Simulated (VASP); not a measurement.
Method: revPBE GGA, VASP's PBE PAW potentials (set 64) (plane waves; VASP).

Input for VASP

**KPOINTS**
```
k-points along high-symmetry lines
15
Line-mode
Reciprocal
  0.000000   0.000000   0.000000 ! GAMMA
  0.500000   0.000000   0.500000 ! X

  0.500000   0.000000   0.500000 ! X
  0.625000   0.250000   0.625000 ! U

  0.375000   0.375000   0.750000 ! K
  0.000000   0.000000   0.000000 ! GAMMA

  0.000000   0.000000   0.000000 ! GAMMA
  0.500000   0.500000   0.500000 ! L

  0.500000   0.500000   0.500000 ! L
  0.500000   0.250000   0.750000 ! W

  0.500000   0.250000   0.750000 ! W
  0.500000   0.000000   0.500000 ! X
```

### INCAR
```
SYSTEM = Ca
PREC = Accurate; ENCUT = 520; LREAL = F
LASPH = T; ICHARG = 11
EDIFF = 1E-7; NELM = 100; ALGO = Normal
ISMEAR = 0; SIGMA = 0.05
GGA = RE
LWAVE = F; LCHARG = F; LORBIT = 11
```

POSCAR:
```
Ca
1.0
  0.0000000000   2.7997941692   2.7997941692
  2.7997941692   0.0000000000   2.7997941692
  2.7997941692   2.7997941692   0.0000000000
Ca
1
Cartesian
  0.0000000000   0.0000000000   0.0000000000
```

POTCAR, in this order: Ca_sv (PBE.64 set). Program: vasp_std. Read from the step before: CHGCAR.

Output

OSZICAR:
```
       N       E                     dE             d eps       ncg     rms          rms(c)
DAV:   1     0.636252103866E+02    0.63625E+02   -0.51200E+03  1620   0.100E+03
DAV:   2    -0.549471095339E+00   -0.64175E+02   -0.63851E+02  1689   0.228E+02
DAV:   3    -0.183358852494E+01   -0.12841E+01   -0.12602E+01  2603   0.343E+01
DAV:   4    -0.187983985711E+01   -0.46251E-01   -0.46237E-01  2374   0.484E+00
DAV:   5    -0.188034585569E+01   -0.50600E-03   -0.50571E-03  2640   0.375E-01
DAV:   6    -0.188034968722E+01   -0.38315E-05   -0.38313E-05  2230   0.285E-02
DAV:   7    -0.188034975846E+01   -0.71237E-07   -0.71213E-07  2707   0.288E-03
   1 F= -.18803498E+01 E0= -.18792853E+01  d E =-.212884E-02
```

OUTCAR:
```
 val. band max:        1.9039317126   @ k =   0.6161   0.2321   0.6161

 cond. band min:       1.9294556174   @ k =   0.5000   0.3214   0.6786



 k-point     1 :       0.0000    0.0000    0.0000
  band No.  band energies     occupation
      1     -40.3072      2.00000
      2     -21.1853      2.00000
      3     -21.1853      2.00000
      4     -21.1853      2.00000
      5      -2.0575      2.00000
      6       4.2165      0.00000
      7       4.2165      0.00000
      8       4.2165      0.00000
      9       5.2339      0.00000

 k-point     2 :       0.0357    0.0000    0.0357
  band No.  band energies     occupation
      1     -40.3070      2.00000
      2     -21.1868      2.00000
      3     -21.1859      2.00000
      4     -21.1859      2.00000
      5      -2.0292      2.00000
      6       4.1863      0.00000
      7       4.2273      0.00000
      8       4.2273      0.00000
      9       5.2193      0.00000

 k-point     3 :       0.0714    0.0000    0.0714
  band No.  band energies     occupation
      1     -40.3065      2.00000
      2     -21.1910      2.00000
      3     -21.1874      2.00000
      4     -21.1874      2.00000
      5      -1.9450      2.00000
      6       4.0995      0.00000
      7       4.2597      0.00000
      8       4.2597      0.00000
      9       5.1273      0.00000

 k-point     4 :       0.1071    0.0000    0.1071
  band No.  band energies     occupation
      1     -40.3056      2.00000
      2     -21.1979      2.00000
      3     -21.1900      2.00000
      4     -21.1900      2.00000
      5      -1.8060      2.00000
      6       3.9661      0.00000
      7       4.3142      0.00000
      8       4.3142      0.00000
      9       4.9889      0.00000

 k-point     5 :       0.1429    0.0000    0.1429
  band No.  band energies     occupation
      1     -40.3044      2.00000
      2     -21.2070      2.00000
      3     -21.1934      2.00000
      4     -21.1934      2.00000
...
```

The density is held fixed in this step, so its total energy and stress have no physical meaning.

The crystal is Ca in the fcc structure. It was relaxed first. It is a metal: the band maximum and minimum in the log are only levels on either side of the Fermi level at the sampled k-points, and don't mark a gap.
